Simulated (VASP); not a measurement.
These are optB88-vdW, VASP's PBE PAW potentials (set 64) (plane waves; VASP 6.6.1) values and carry that method's errors.

VASP input:

File POSCAR:
```
Hf
3.185510
  0.5000000743  -0.8660255206   0.0000000000
  0.5000000743   0.8660255206   0.0000000000
  0.0000000000   0.0000000000   1.5805443661
Hf
2
Cartesian
  0.5000000743   0.2886757509   0.3951360915
  0.5000000743  -0.2886757509   1.1854082745
```

**INCAR**
```
! general
SYSTEM  =Hf
PREC    =Accurate
ENCUT   =520   ! plane-wave cut-off (eV)
LREAL   =F   ! projection in real space or not
LASPH   =T
ICHARG  =11   ! fixed density

! electronic loop
EDIFF   =1E-7   ! SCF stop (eV)
NELM    =100   ! most electronic steps
ALGO    =Normal
LMAXMIX =6   ! l cut-off of mixed one-centre charges

! smearing
ISMEAR  =0
SIGMA   =0.05

! functional
GGA     =BO
LUSE_VDW=T
AGGAC   =0.0
PARAM1  =0.1833333333
PARAM2  =0.22

! output
LWAVE   =F
LCHARG  =F
LORBIT  =11
```

### KPOINTS
```
k-points along high-symmetry lines
10
Line-mode
Reciprocal
  0.000000   0.000000   0.000000 ! GAMMA
  0.000000   0.500000   0.000000 ! M

  0.000000   0.500000   0.000000 ! M
 -0.333333   0.666667   0.000000 ! K

 -0.333333   0.666667   0.000000 ! K
  0.000000   0.000000   0.000000 ! GAMMA

  0.000000   0.000000   0.000000 ! GAMMA
  0.000000   0.000000   0.500000 ! A

  0.000000   0.000000   0.500000 ! A
  0.000000   0.500000   0.500000 ! L

  0.000000   0.500000   0.500000 ! L
 -0.333333   0.666667   0.500000 ! H

 -0.333333   0.666667   0.500000 ! H
  0.000000   0.000000   0.500000 ! A

  0.000000   0.500000   0.500000 ! L
  0.000000   0.500000   0.000000 ! M

 -0.333333   0.666667   0.500000 ! H
 -0.333333   0.666667   0.000000 ! K
```

POTCAR, in this order: Hf_pv (PBE.64 set). Program: vasp_std. Read from the step before: CHGCAR.

What VASP printed:

OSZICAR:
```
       N       E                     dE             d eps       ncg     rms          rms(c)
DAV:   1     0.549081166342E+02    0.54908E+02   -0.11956E+04  2544   0.136E+03
DAV:   2    -0.124616917031E+02   -0.67370E+02   -0.65938E+02  3156   0.270E+02
DAV:   3    -0.146083050606E+02   -0.21466E+01   -0.20456E+01  3452   0.318E+01
DAV:   4    -0.146307723827E+02   -0.22467E-01   -0.22429E-01  2936   0.401E+00
DAV:   5    -0.146312176253E+02   -0.44524E-03   -0.44518E-03  3542   0.435E-01
DAV:   6    -0.146312273123E+02   -0.96870E-05   -0.96862E-05  3162   0.571E-02
DAV:   7    -0.146312276635E+02   -0.35117E-06   -0.35158E-06  3354   0.835E-03
DAV:   8    -0.146312276804E+02   -0.16949E-07   -0.16621E-07  2848   0.162E-03
   1 F= -.14631228E+02 E0= -.14629543E+02  d E =-.337003E-02
```

OUTCAR:
```
 val. band max:        5.0195444693   @ k =  -0.3333   0.6667   0.2222

 cond. band min:       5.0429578131   @ k =   0.0000   0.0000   0.5000



 k-point     1 :       0.0000    0.0000    0.0000
  band No.  band energies     occupation
      1     -26.2231      2.00000
      2     -25.4506      2.00000
      3     -25.4506      2.00000
      4     -25.3253      2.00000
      5     -25.3181      2.00000
      6     -25.3181      2.00000
      7      -2.4561      2.00000
      8       1.1745      2.00000
      9       5.7127      0.00000
     10       6.0398      0.00000
     11       6.0398      0.00000
     12       6.3296      0.00000
     13       6.8667      0.00000
     14       6.8668      0.00000

 k-point     2 :       0.0000    0.0556    0.0000
  band No.  band energies     occupation
      1     -26.2148      2.00000
      2     -25.4684      2.00000
      3     -25.4566      2.00000
      4     -25.3369      2.00000
      5     -25.3292      2.00000
      6     -25.3204      2.00000
      7      -2.3608      2.00000
      8       1.2686      2.00000
      9       5.5729      0.00000
     10       5.7602      0.00000
     11       6.1288      0.00000
     12       6.5513      0.00000
     13       6.7655      0.00000
     14       6.9511      0.00000

 k-point     3 :       0.0000    0.1111    0.0000
  band No.  band energies     occupation
      1     -26.1904      2.00000
      2     -25.5195      2.00000
      3     -25.4736      2.00000
      4     -25.3904      2.00000
      5     -25.3406      2.00000
      6     -25.3274      2.00000
      7      -2.0815      2.00000
      8       1.5381      2.00000
      9       5.1969      0.00000
     10       5.3180      0.00000
     11       6.3935      0.00000
     12       6.4716      0.00000
     13       6.8913      0.00000
     14       7.0975      0.00000

 k-point     4 :       0.0000    0.1667    0.0000
  band No.  band energies     occupation
      1     -26.1514      2.00000
...
```

The density is held fixed in this step, so its total energy and stress have no physical meaning. Unless said otherwise, spin-orbit coupling is left out, though it shifts the bands of the heavy elements here.

The crystal is Hf in the hcp structure. It was relaxed first. It is a metal: the "val. band max" and "cond. band min" above are only the highest filled and lowest empty levels at the sampled k-points, and the space between them is no band gap.
